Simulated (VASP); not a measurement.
All values below come from PBE GGA, VASP's PBE PAW potentials (set 64) (plane waves; VASP).

A VASP calculation is set up with these files.

KPOINTS:
```
Automatic mesh
0
Gamma
1 1 1
0 0 0
```

**INCAR**
```
# general
SYSTEM  = GaZn35O36
PREC    = Normal
ENCUT   = 400
LREAL   = Auto
LASPH   = T   # aspherical one-centre terms
ISYM    = 0

# electronic loop
EDIFF   = 1E-5
NELM    = 100   # most electronic steps
NELMIN  = 4
ALGO    = Fast   # Davidson, then RMM-DIIS
LMAXMIX = 4   # l cut-off of mixed one-centre charges

# smearing
ISMEAR  = 0   # Gaussian
SIGMA   = 0.05

# functional
GGA     = PE   # PBE

# spin
ISPIN   = 2   # spin-polarised
MAGMOM  = 72*0.0139
NUPDOWN = 1

# ions
IBRION  = 2   # conjugate gradients
NSW     = 60   # most ionic steps
ISIF    = 2   # forces and stress, cell fixed
EDIFFG  = -0.03

# output
LWAVE   = T
LCHARG  = F
LORBIT  = 10
```

POSCAR:
```
GaZn35O36
1.0
  4.9323206973  -8.5430314063   0.0000000000
  4.9323206973   8.5430314063   0.0000000000
  0.0000000000   0.0000000000  10.5847754337
Zn O Ga
35 36 1
Cartesian
  1.6441052550  -0.9492247626   2.6461938584
  1.6441052550   0.9492247626   0.0000000000
  1.6441052550  -0.9492247626   7.9385815753
  1.6441052550   0.9492247626   5.2923877169
  3.2882105100   1.8984495252   2.6461938584
  3.2882154423   3.7969075934   0.0000000000
  3.2882105100   1.8984495252   7.9385815753
  3.2882154423   3.7969075934   5.2923877169
  4.9323206973   4.7461323560   2.6461938584
  4.9323206973   6.6445818811   0.0000000000
  4.9323206973   4.7461323560   7.9385815753
  4.9323206973   6.6445818811   5.2923877169
  3.2882154423  -3.7969075934   2.6461938584
  3.2882105100  -1.8984495252   0.0000000000
  3.2882154423  -3.7969075934   7.9385815753
  3.2882105100  -1.8984495252   5.2923877169
  4.9323206973  -0.9492333056   2.6461938584
  4.9323206973   0.9492333056   0.0000000000
  4.9323206973  -0.9492333056   7.9385815753
  6.5764308846   1.8984495252   2.6461938584
  6.5764259523   3.7969075934   0.0000000000
  6.5764308846   1.8984495252   7.9385815753
  6.5764259523   3.7969075934   5.2923877169
  4.9323206973  -6.6445818811   2.6461938584
  4.9323206973  -4.7461323560   0.0000000000
  4.9323206973  -6.6445818811   7.9385815753
  4.9323206973  -4.7461323560   5.2923877169
  6.5764259523  -3.7969075934   2.6461938584
  6.5764308846  -1.8984495252   0.0000000000
  6.5764259523  -3.7969075934   7.9385815753
  6.5764308846  -1.8984495252   5.2923877169
  8.2205361396  -0.9492247626   2.6461938584
  8.2205361396   0.9492247626   0.0000000000
  8.2205361396  -0.9492247626   7.9385815753
  8.2205361396   0.9492247626   5.2923877169
  1.6441052550  -0.9492247626   4.6678859663
  1.6441052550   0.9492247626   2.0216921078
  1.6441052550  -0.9492247626   9.9602736831
  1.6441052550   0.9492247626   7.3140798247
  3.2929406055   1.8927171511   4.6207625460
  3.2882154423   3.7969075934   2.0216921078
  3.2882105100   1.8984495252   9.9602736831
  3.2882154423   3.7969075934   7.3140798247
  4.9323206973   4.7461323560   4.6678859663
  4.9323206973   6.6445818811   2.0216921078
  4.9323206973   4.7461323560   9.9602736831
  4.9323206973   6.6445818811   7.3140798247
  3.2882154423  -3.7969075934   4.6678859663
  3.2882105100  -1.8984495252   2.0216921078
  3.2882154423  -3.7969075934   9.9602736831
  3.2882105100  -1.8984495252   7.3140798247
  4.9133460596  -0.9218016318   4.6387990034
  4.9323206973   0.9492333056   2.0216921078
  4.9323206973  -0.9492333056   9.9602736831
  4.9561980618   0.9469010580   7.3344661022
  6.5496138570   1.8559137718   4.6745649596
  6.5764259523   3.7969075934   2.0216921078
  6.5764308846   1.8984495252   9.9602736831
  6.5764259523   3.7969075934   7.3140798247
  4.9323206973  -6.6445818811   4.6678859663
  4.9323206973  -4.7461323560   2.0216921078
  4.9323206973  -6.6445818811   9.9602736831
  4.9323206973  -4.7461323560   7.3140798247
  6.5764259523  -3.7969075934   4.6678859663
  6.5764308846  -1.8984495252   2.0216921078
  6.5764259523  -3.7969075934   9.9602736831
  6.5764308846  -1.8984495252   7.3140798247
  8.2205361396  -0.9492247626   4.6678859663
  8.2205361396   0.9492247626   2.0216921078
  8.2205361396  -0.9492247626   9.9602736831
  8.2205361396   0.9492247626   7.3140798247
  4.9079550331   0.9863442340   5.2849254502
```

POTCAR, in this order: Zn O Ga (PBE.64 set). Program: vasp_gam.

What VASP printed:

**OSZICAR**
```
...
RMM:   4    -0.323217221444E+03    0.73582E-04   -0.67406E-04  1552   0.511E-02    0.501E-02
RMM:   5    -0.323217197562E+03    0.23882E-04   -0.16382E-04  1434   0.254E-02    0.123E-02
RMM:   6    -0.323217199560E+03   -0.19972E-05   -0.36896E-05  1103   0.120E-02
   3 F= -.32321720E+03 E0= -.32321720E+03  d E =-.441746E+00  mag=     1.0000
       N       E                     dE             d eps       ncg     rms          rms(c)
DAV:   1    -0.323211918548E+03    0.52790E-02   -0.72182E+00  1632   0.505E+00    0.591E-01
RMM:   2    -0.323232268693E+03   -0.20350E-01   -0.22047E-01  1536   0.907E-01    0.393E-01
RMM:   3    -0.323233048507E+03   -0.77981E-03   -0.23435E-02  1536   0.330E-01    0.198E-01
RMM:   4    -0.323232827572E+03    0.22094E-03   -0.29753E-03  1593   0.119E-01    0.130E-01
RMM:   5    -0.323232707430E+03    0.12014E-03   -0.76563E-04  1535   0.613E-02    0.463E-02
RMM:   6    -0.323232723439E+03   -0.16009E-04   -0.19793E-04  1471   0.259E-02    0.253E-02
RMM:   7    -0.323232719057E+03    0.43818E-05   -0.47842E-05  1124   0.129E-02
   4 F= -.32323272E+03 E0= -.32323272E+03  d E =-.155195E-01  mag=     1.0000
       N       E                     dE             d eps       ncg     rms          rms(c)
DAV:   1    -0.323232595296E+03    0.12814E-03   -0.13254E-01  1752   0.685E-01    0.753E-02
RMM:   2    -0.323232976183E+03   -0.38089E-03   -0.40930E-03  1536   0.124E-01    0.532E-02
RMM:   3    -0.323232988492E+03   -0.12308E-04   -0.43380E-04  1497   0.450E-02    0.290E-02
RMM:   4    -0.323232982806E+03    0.56858E-05   -0.55851E-05  1261   0.166E-02
   5 F= -.32323298E+03 E0= -.32323298E+03  d E =-.157832E-01  mag=     1.0000
       N       E                     dE             d eps       ncg     rms          rms(c)
DAV:   1    -0.323233808183E+03   -0.81969E-03   -0.94393E-01  1600   0.187E+00    0.201E-01
RMM:   2    -0.323235772847E+03   -0.19647E-02   -0.23004E-02  1536   0.309E-01    0.131E-01
RMM:   3    -0.323235835435E+03   -0.62588E-04   -0.26928E-03  1536   0.112E-01    0.667E-02
RMM:   4    -0.323235800248E+03    0.35187E-04   -0.34573E-04  1552   0.407E-02    0.434E-02
RMM:   5    -0.323235783014E+03    0.17234E-04   -0.11207E-04  1421   0.221E-02    0.116E-02
RMM:   6    -0.323235784909E+03   -0.18956E-05   -0.30113E-05  1041   0.104E-02
   6 F= -.32323578E+03 E0= -.32323578E+03  d E =-.280210E-02  mag=     1.0000
       N       E                     dE             d eps       ncg     rms          rms(c)
DAV:   1    -0.323235757326E+03    0.25688E-04   -0.46933E-02  1704   0.418E-01    0.450E-02
RMM:   2    -0.323235861504E+03   -0.10418E-03   -0.12072E-03  1536   0.705E-02    0.297E-02
RMM:   3    -0.323235865166E+03   -0.36622E-05   -0.14101E-04  1433   0.256E-02    0.157E-02
RMM:   4    -0.323235863426E+03    0.17401E-05   -0.18869E-05   944   0.966E-03
   7 F= -.32323586E+03 E0= -.32323586E+03  d E =-.288062E-02  mag=     1.0000
       N       E                     dE             d eps       ncg     rms          rms(c)
DAV:   1    -0.323236023120E+03   -0.15795E-03   -0.51582E-01  1600   0.136E+00    0.120E-01
RMM:   2    -0.323236965784E+03   -0.94266E-03   -0.10271E-02  1538   0.195E-01    0.695E-02
RMM:   3    -0.323237014019E+03   -0.48235E-04   -0.11896E-03  1536   0.718E-02    0.396E-02
RMM:   4    -0.323237007138E+03    0.68813E-05   -0.13182E-04  1480   0.266E-02    0.242E-02
RMM:   5    -0.323237003029E+03    0.41091E-05   -0.36181E-05  1100   0.142E-02
   8 F= -.32323700E+03 E0= -.32323700E+03  d E =-.113960E-02  mag=     1.0000
       N       E                     dE             d eps       ncg     rms          rms(c)
DAV:   1    -0.323235173227E+03    0.18339E-02   -0.11750E+00  1584   0.205E+00    0.182E-01
RMM:   2    -0.323237321746E+03   -0.21485E-02   -0.23382E-02  1538   0.293E-01    0.109E-01
RMM:   3    -0.323237434579E+03   -0.11283E-03   -0.27034E-03  1536   0.108E-01    0.594E-02
RMM:   4    -0.323237419331E+03    0.15248E-04   -0.28532E-04  1521   0.380E-02    0.392E-02
RMM:   5    -0.323237409745E+03    0.95853E-05   -0.83556E-05  1379   0.205E-02
   9 F= -.32323741E+03 E0= -.32323741E+03  d E =-.154632E-02  mag=     1.0000
       N       E                     dE             d eps       ncg     rms          rms(c)
DAV:   1    -0.323237027227E+03    0.39210E-03   -0.59660E-01  1600   0.146E+00    0.118E-01
RMM:   2    -0.323237958903E+03   -0.93168E-03   -0.10177E-02  1538   0.196E-01    0.678E-02
RMM:   3    -0.323238012902E+03   -0.53999E-04   -0.12212E-03  1536   0.719E-02    0.382E-02
RMM:   4    -0.323238007907E+03    0.49948E-05   -0.12659E-04  1432   0.251E-02    0.253E-02
RMM:   5    -0.323238004150E+03    0.37565E-05   -0.38580E-05  1110   0.139E-02
  10 F= -.32323800E+03 E0= -.32323800E+03  d E =-.594405E-03  mag=     1.0000
       N       E                     dE             d eps       ncg     rms          rms(c)
DAV:   1    -0.323237963330E+03    0.44577E-04   -0.32045E-02  1712   0.339E-01    0.299E-02
RMM:   2    -0.323238013797E+03   -0.50468E-04   -0.55148E-04  1531   0.457E-02    0.180E-02
RMM:   3    -0.323238017305E+03   -0.35079E-05   -0.68309E-05  1182   0.169E-02    0.885E-03
RMM:   4    -0.323238017318E+03   -0.12253E-07   -0.74504E-06   900   0.641E-03
  11 F= -.32323802E+03 E0= -.32323802E+03  d E =-.607572E-03  mag=     1.0000
       N       E                     dE             d eps       ncg     rms          rms(c)
DAV:   1    -0.323238125683E+03   -0.10838E-03   -0.24741E-01  1600   0.957E-01    0.857E-02
RMM:   2    -0.323238529533E+03   -0.40385E-03   -0.44688E-03  1536   0.142E-01    0.604E-02
RMM:   3    -0.323238551746E+03   -0.22213E-04   -0.54342E-04  1532   0.512E-02    0.311E-02
RMM:   4    -0.323238548086E+03    0.36602E-05   -0.63399E-05  1393   0.187E-02
  12 F= -.32323855E+03 E0= -.32323855E+03  d E =-.530768E-03  mag=     1.0000
       N       E                     dE             d eps       ncg     rms          rms(c)
DAV:   1    -0.323238538229E+03    0.13518E-04   -0.18171E-02  1704   0.261E-01    0.286E-02
RMM:   2    -0.323238564727E+03   -0.26499E-04   -0.30734E-04  1532   0.383E-02    0.211E-02
RMM:   3    -0.323238565751E+03   -0.10232E-05   -0.38174E-05  1060   0.139E-02    0.101E-02
RMM:   4    -0.323238565446E+03    0.30451E-06   -0.68709E-06   896   0.728E-03
  13 F= -.32323857E+03 E0= -.32323857E+03  d E =-.548129E-03  mag=     1.0000
       N       E                     dE             d eps       ncg     rms          rms(c)
DAV:   1    -0.323238247172E+03    0.31858E-03   -0.21148E-01  1592   0.878E-01    0.849E-02
RMM:   2    -0.323238677103E+03   -0.42993E-03   -0.46655E-03  1536   0.132E-01    0.515E-02
RMM:   3    -0.323238696568E+03   -0.19464E-04   -0.52969E-04  1524   0.486E-02    0.267E-02
RMM:   4    -0.323238693405E+03    0.31630E-05   -0.61613E-05  1279   0.172E-02
  14 F= -.32323869E+03 E0= -.32323869E+03  d E =-.127959E-03  mag=     1.0000
       N       E                     dE             d eps       ncg     rms          rms(c)
DAV:   1    -0.323238684125E+03    0.12443E-04   -0.21096E-02  1616   0.279E-01    0.245E-02
RMM:   2    -0.323238732663E+03   -0.48538E-04   -0.51851E-04  1532   0.457E-02    0.134E-02
RMM:   3    -0.323238735137E+03   -0.24738E-05   -0.59147E-05  1182   0.168E-02    0.824E-03
RMM:   4    -0.323238734867E+03    0.26928E-06   -0.75657E-06   860   0.732E-03
  15 F= -.32323873E+03 E0= -.32323873E+03  d E =-.169421E-03  mag=     1.0000
       N       E                     dE             d eps       ncg     rms          rms(c)
DAV:   1    -0.323238688077E+03    0.47060E-04   -0.98565E-02  1600   0.603E-01    0.487E-02
RMM:   2    -0.323238848991E+03   -0.16091E-03   -0.17443E-03  1536   0.855E-02    0.305E-02
RMM:   3    -0.323238858572E+03   -0.95806E-05   -0.21134E-04  1453   0.313E-02    0.168E-02
RMM:   4    -0.323238857485E+03    0.10866E-05   -0.23301E-05   955   0.113E-02
  16 F= -.32323886E+03 E0= -.32323886E+03  d E =-.122618E-03  mag=     1.0000
```

File OUTCAR:
```
------------------------ aborting loop because EDIFF is reached ----------------------------------------
  FORCE on cell =-STRESS in cart. coord.  units (eV):
  Direction    XX          YY          ZZ          XY          YZ          ZX
  --------------------------------------------------------------------------------------
  Total      -18.9957233    -18.5119053    -21.9171167      0.0093557     -0.0025742     -0.0026599
  in kB      -34.1186205    -33.2496247    -39.3657970      0.0168039     -0.0046236     -0.0047775
  external PRESSURE =     -35.5780141 kB  Pullay stress =       0.0000000 kB
  volume of cell :      892.02
      direct lattice vectors                 reciprocal lattice vectors
     4.932320697 -8.543031406  0.000000000     0.101372159 -0.058527234  0.000000000
     4.932320697  8.543031406  0.000000000     0.101372159  0.058527234  0.000000000
     0.000000000  0.000000000 10.584775434     0.000000000  0.000000000  0.094475316
  FREE ENERGIE OF THE ION-ELECTRON SYSTEM (eV)
  ---------------------------------------------------
  free  energy   TOTEN  =      -323.2388574855 eV

  energy  without entropy=     -323.2388574855  energy(sigma->0) =     -323.23885749

 total charge

# of ion       s       p       d       tot
------------------------------------------
    1        0.446   0.455   9.892  10.793
    2        0.446   0.451   9.890  10.786
    3        0.446   0.452   9.890  10.789
    4        0.446   0.445   9.887  10.779
    5        0.447   0.452   9.890  10.789
    6        0.446   0.451   9.890  10.787
    7        0.446   0.447   9.888  10.782
    8        0.446   0.446   9.887  10.779
    9        0.446   0.455   9.892  10.794
   10        0.446   0.453   9.891  10.790
   11        0.446   0.452   9.890  10.789
   12        0.447   0.452   9.890  10.788
   13        0.447   0.455   9.892  10.794
   14        0.446   0.451   9.890  10.787
   15        0.446   0.451   9.890  10.787
   16        0.446   0.446   9.887  10.779
   17        0.447   0.452   9.890  10.789
   18        0.447   0.455   9.891  10.793
   19        0.446   0.448   9.888  10.782
   20        0.447   0.452   9.890  10.789
   21        0.446   0.451   9.890  10.787
   22        0.446   0.448   9.888  10.782
   23        0.446   0.446   9.887  10.779
   24        0.447   0.455   9.892  10.794
   25        0.446   0.453   9.891  10.790
   26        0.446   0.451   9.890  10.787
   27        0.447   0.454   9.891  10.792
   28        0.447   0.455   9.892  10.794
   29        0.446   0.451   9.890  10.787
   30        0.446   0.451   9.890  10.787
   31        0.446   0.446   9.887  10.779
   32        0.446   0.455   9.892  10.793
   33        0.446   0.451   9.890  10.786
   34        0.446   0.452   9.890  10.789
   35        0.446   0.445   9.887  10.779
   36        1.576   3.458   0.000   5.034
   37        1.575   3.458   0.000   5.033
   38        1.575   3.457   0.000   5.032
   39        1.576   3.457   0.000   5.032
   40        1.581   3.451   0.000   5.032
   41        1.575   3.458   0.000   5.033
   42        1.575   3.456   0.000   5.031
   43        1.576   3.457   0.000   5.033
   44        1.576   3.458   0.000   5.034
   45        1.575   3.459   0.000   5.034
   46        1.575   3.458   0.000   5.033
   47        1.575   3.457   0.000   5.032
   48        1.576   3.456   0.000   5.031
   49        1.575   3.458   0.000   5.033
   50        1.575   3.457   0.000   5.032
   51        1.576   3.457   0.000   5.033
   52        1.581   3.451   0.000   5.032
   53        1.575   3.460   0.000   5.036
   54        1.575   3.456   0.000   5.031
   55        1.581   3.452   0.000   5.032
   56        1.581   3.451   0.000   5.032
   57        1.575   3.458   0.000   5.033
   58        1.575   3.456   0.000   5.031
   59        1.576   3.457   0.000   5.033
   60        1.576   3.456   0.000   5.031
   61        1.575   3.460   0.000   5.035
   62        1.575   3.457   0.000   5.032
   63        1.575   3.457   0.000   5.032
   64        1.576   3.456   0.000   5.031
   65        1.575   3.458   0.000   5.033
   66        1.575   3.457   0.000   5.032
   67        1.576   3.457   0.000   5.033
   68        1.576   3.458   0.000   5.034
   69        1.575   3.458   0.000   5.033
   70        1.575   3.457   0.000   5.033
   71        1.576   3.457   0.000   5.033
   72        0.945   1.241   0.417   2.603
--------------------------------------------------
tot         73.298 141.466 346.562 561.326

 magnetization (x)

# of ion       s       p       d       tot
------------------------------------------
    1        0.008   0.000  -0.001   0.008
    2        0.009   0.000  -0.001   0.009
    3        0.009   0.000  -0.001   0.008
    4        0.010   0.000  -0.001   0.010
    5        0.009   0.000  -0.000   0.009
    6        0.009   0.000  -0.001   0.009
    7        0.009   0.000  -0.001   0.009
    8        0.010   0.000  -0.001   0.010
    9        0.008   0.000  -0.001   0.008
...
```
(Selected blocks of OUTCAR.)

CONTCAR:
```
GaZn35O36
   1.00000000000000
     4.9323206972999998   -8.5430314063000008    0.0000000000000000
     4.9323206972999998    8.5430314063000008    0.0000000000000000
     0.0000000000000000    0.0000000000000000   10.5847754337000008
  Zn              O               Ga
    35    36     1
Direct
     0.2219083770255064    0.1104983701772547    0.2499559722158488
     0.1110527963254241    0.2219388930813678    0.0008474587027025
     0.2220002731815884    0.1105979940977341    0.7514360434554296
     0.1092640227713289    0.2187553619007280    0.5013194152276126
     0.2215179721070050    0.4441461082690610    0.2478540417840407
     0.1109833634085595    0.5557991585894092    0.0008356567125964
     0.2190137076460903    0.4428900529720539    0.7516889087459780
     0.1091191648095556    0.5572120181492537    0.5013727552064681
     0.2219102133422906    0.7780564537449464    0.2499675339741194
     0.1111319012997509    0.8889039480552637    0.0005096305880488
     0.2220571146466793    0.7781259260956153    0.7514930382464584
     0.1109190358679319    0.8887476577580938    0.5007573287941778
     0.5561919299133116    0.1114140760175278    0.2496401947999590
     0.4443299889809062    0.2220173490523390    0.0009308576478359
     0.5557153252306755    0.1111572228966597    0.7513489668274266
     0.4424827126046731    0.2185530786228826    0.5014324141316152
     0.5557133129450980    0.4440705445784615    0.2479474170102935
     0.4444825137953172    0.5555969370886000    0.0012863441167898
     0.5570116557026312    0.4429068776394986    0.7515968151314484
     0.5557910182032011    0.7782625833541075    0.2479826643403119
     0.4443566172078592    0.8889571602715166    0.0009523211705613
     0.5570095550924030    0.7806935285372819    0.7515618507991275
     0.4424705414945683    0.8904167027701174    0.5014279157546122
     0.8885686135779068    0.1113746403372555    0.2496355543544462
     0.7778095340532266    0.2222491642957733    0.0002969723224028
     0.8888344451787783    0.1110941930747731    0.7512560001259813
     0.7776958304139556    0.2221273593995051    0.5017667614400342
     0.8885168135986065    0.4438356767242030    0.2495974300280181
     0.7779615162697520    0.5556965019733160    0.0009501253811008
     0.8888189841272653    0.4444083133760058    0.7512301310287767
     0.7808759421017055    0.5571718319027283    0.5013792305013824
     0.8895054649423025    0.7780369963023731    0.2499960725238169
     0.7779740730498701    0.8889257771932705    0.0009365991095634
     0.8894233668473005    0.7780301278080629    0.7515510858654049
     0.7808916992571890    0.8903068333560497    0.5014257245128256
     0.2222397642871817    0.1113669694742543    0.4397008978021155
     0.1113032262292298    0.2227093513877248    0.1910729334243680
     0.2224263474419285    0.1113881247681731    0.9404611146797325
     0.1115225415164919    0.2225735667947910    0.6897003132705110
     0.2316171183506061    0.4492608100829448    0.4426794207125735
     0.1112304242287489    0.5552770062904011    0.1910409261105630
     0.2230827489864360    0.4449112952963050    0.9395851845875880
     0.1114770906992665    0.5557158824391063    0.6897299812294793
     0.2222479608063612    0.7774852478165590    0.4397025040692504
     0.1110919361529599    0.8888751407446757    0.1901359266804692
     0.2224636310673248    0.7777134337643380    0.9404984393919287
     0.1110955033296074    0.8888749194721322    0.6899101239744855
     0.5558674717883451    0.1111847873532609    0.4397750496257302
     0.4447108721813384    0.2226903219638901    0.1911108659793067
     0.5552806317742568    0.1109339115299905    0.9404630667932562
     0.4444121554276760    0.2225099639760723    0.6897668839636387
     0.5504232748132390    0.4489852660777838    0.4427973448118555
     0.4443425514149519    0.5554851704850285    0.1915851054604792
     0.5551256380228331    0.4448745439025493    0.9395070705991595
     0.4442882476974244    0.5554558818785003    0.6810173265166228
     0.5504265404530261    0.7679046336599686    0.4428148027583678
     0.4447279227365116    0.8886360627673345    0.1911740864945433
     0.5551339887772183    0.7768966571149341    0.9394738634455403
     0.4444225852952511    0.8885167571226092    0.6897619707709410
     0.8884802255387536    0.1110728560628142    0.4397860558318528
     0.7777917490298890    0.2222287377097586    0.1899682711283641
     0.8890179793934329    0.1109150061231989    0.9404174940549451
     0.7778120688959075    0.2222459601593575    0.6906080832014799
     0.8883893621992525    0.4439042983622516    0.4397497066808130
     0.7771313450211577    0.5552196795198237    0.1911424012670498
     0.8889973603989797    0.4447459343972506    0.9403788136361376
     0.7773631869327656    0.5556621117471369    0.6897369492529861
     0.8883458934923221    0.7774513271530922    0.4397167155081476
     0.7772061002600404    0.8885938894276625    0.1911619979169693
     0.8886142705589978    0.7776147142131775    0.9405435457118251
     0.7774061037756017    0.8884173329916947    0.6897818062677177
     0.4441467840044689    0.5553310265063682    0.5000277238120679
```

At this cut-off the stress carries a Pulay error, which pulls relaxed volumes low. The supercell is sampled at Γ alone, which is coarse: total energies, pressure and levels can be off, energies of defects by several tenths of an eV.

The cell is a supercell with a defect, built from ZnO (wurtzite): Ga_Zn.
